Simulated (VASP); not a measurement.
Here is the system:

```
CELL_PARAMETERS angstrom
      0.00000     2.83123     2.83123
      2.83123     0.00000     2.83123
      2.83123     2.83123     0.00000
ATOMIC_POSITIONS crystal
  Be 0.00000 0.00000 0.00000
  Te 0.25000 0.25000 0.25000
```

Level of theory: r2SCAN meta-GGA, VASP's PBE PAW potentials (set 64) (plane waves; VASP). Run with 400 eV cut-off, 9×9×9 Γ-centred mesh, tetrahedra with Blöchl corrections, potentials Be Te.

Q: The job: BeTe (zinc blende), 2 atoms, r2SCAN, static run, 400 eV, 9×9×9 Γ-centred mesh, then the bands along six high-symmetry lines with 10 k-points each. Roughly how much core time does it take on a busy server core?

A: About 2 core-minutes (one run on a shared machine, a rough figure). It had 35 irreducible k-points on the mesh besides those on the lines, 8 bands, up to 869 plane waves and 22 electronic steps.

The compound is BeTe in the zinc blende structure. It was relaxed first.
